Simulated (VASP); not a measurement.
Level of theory: RPA correlation on PBE orbitals, VASP's PBE PAW potentials (set 64) (plane waves; VASP).

The input files of a VASP run:

POSCAR:
```
C
1
    1.2300000000    -2.1304220000     0.0000000000
    1.2300000000     2.1304220000     0.0000000000
    0.0000000000     0.0000000000     8.0520000000
C
4
Direct
  0.0000000000   0.0000000000   0.2500000000
  0.0000000000   0.0000000000   0.7500000000
  0.3333330000   0.6666670000   0.2500000000
  0.6666670000   0.3333330000   0.7500000000
```

**KPOINTS**
```
Automatic mesh
0
G
  6 6 2
```

### INCAR
```
SYSTEM = C
PREC = Normal
ENCUT = 500
ALGO = ACFDT
LREAL = .FALSE.
LASPH = .TRUE.
ISMEAR = -1
SIGMA = 0.1
GGA = PE
LWAVE = .FALSE.
LCHARG = .FALSE.
NBANDS = 1091
NOMEGA = 16
ENCUTGW = 300
```

POTCAR, in this order: C_GW_new (PBE.64 set). Program: vasp_std. Read from the step before: WAVECAR (VASP found no WAVEDER).

What VASP printed:

### OUTCAR
```
 ion  position               nearest neighbor table
   1  0.000  0.000  0.250-   3 1.42   3 1.42   3 1.42
   2  0.000  0.000  0.750-   4 1.42   4 1.42   4 1.42
   3  0.333  0.667  0.250-   1 1.42   1 1.42   1 1.42
   4  0.667  0.333  0.750-   2 1.42   2 1.42   2 1.42
  LATTYP: Found a hexagonal cell.
 ALAT       =     2.4599995728
 C/A-ratio  =     3.2731713001
 Subroutine PRICEL returns:
 Original cell was already a primitive cell.
 Subroutine GETGRP returns: Found 24 space group operations
The static configuration has the point symmetry D_3d.
 The point group associated with its full space group is D_6h.
The dynamic configuration has the point symmetry D_3d.
 Subroutine INISYM returns: Found 24 space group operations
 Subroutine IBZKPT returns following result:
 Found     14 irreducible k-points:

 Following reciprocal coordinates:
            Coordinates               Weight
  0.000000  0.000000  0.000000      1.000000
  0.166667  0.000000  0.000000      6.000000
  0.333333  0.000000  0.000000      6.000000
  0.500000  0.000000  0.000000      3.000000
  0.166667  0.166667  0.000000      6.000000
...
```

File OSZICAR:
```
energies w=
    0.000    0.044    0.000    0.142    0.000    0.272    0.000    0.467
    0.000    0.778    0.000    1.295    0.000    2.174    0.000    3.697
    0.000    6.387    0.000   11.237    0.000   20.179    0.000   37.085
    0.000   70.025    0.000  136.910    0.000  284.247    0.000  711.880
NQ=   1    0.0000    0.0000    0.0000,
 performed       9960000 updates of chi_q(r,r)
NQ=   2    0.1667    0.0000    0.0000,
 performed      19918000 updates of chi_q(r,r)
NQ=   3    0.3333    0.0000    0.0000,
 performed      29880000 updates of chi_q(r,r)
NQ=   4    0.5000    0.0000    0.0000,
 performed      39842000 updates of chi_q(r,r)
NQ=   5    0.1667    0.1667    0.0000,
 performed      49802000 updates of chi_q(r,r)
NQ=   6    0.3333    0.1667    0.0000,
 performed      59763000 updates of chi_q(r,r)
NQ=   7    0.3333    0.3333    0.0000,
 performed      69725000 updates of chi_q(r,r)
NQ=   8    0.0000    0.0000    0.5000,
 performed      79685000 updates of chi_q(r,r)
NQ=   9    0.1667    0.0000    0.5000,
 performed      89643000 updates of chi_q(r,r)
NQ=  10    0.3333    0.0000    0.5000,
 performed      99605000 updates of chi_q(r,r)
NQ=  11    0.5000    0.0000    0.5000,
 performed     109567000 updates of chi_q(r,r)
NQ=  12    0.1667    0.1667    0.5000,
 performed     119527000 updates of chi_q(r,r)
NQ=  13    0.3333    0.1667    0.5000,
 performed     129488000 updates of chi_q(r,r)
NQ=  14    0.3333    0.3333    0.5000,
 performed     139450000 updates of chi_q(r,r)
```

### OUTCAR
```


      cutoff energy     smooth cutoff   RPA   correlation   Hartree contr. to MP2
---------------------------------------------------------------------------------
            300.000           240.000      -26.1424097786      -40.5393170228
            285.714           228.571      -26.0379029743      -40.4267938615
            272.109           217.687      -25.9238106526      -40.3033917414
            259.151           207.321      -25.8000881541      -40.1690144255
            246.811           197.449      -25.6663499767      -40.0231894134
            235.058           188.046      -25.5212096225      -39.8643378196
            223.865           179.092      -25.3655712350      -39.6933039506
            213.204           170.564      -25.1974837618      -39.5077920761
  linear regression
  converged value                          -27.5592028288      -42.0879673656
```
(Selected blocks of OUTCAR.)

The mesh is coarse, so the correlation energy is not converged in k-points.

The compound is C in the graphite structure. This cell is one point of a scan of the layer spacing: c is stretched to 1.2 times its reference value, with the in-plane lattice held fixed. The k-mesh is coarse (spacing up to 0.49 per Å, 2π included), so the numbers may not be converged in it.
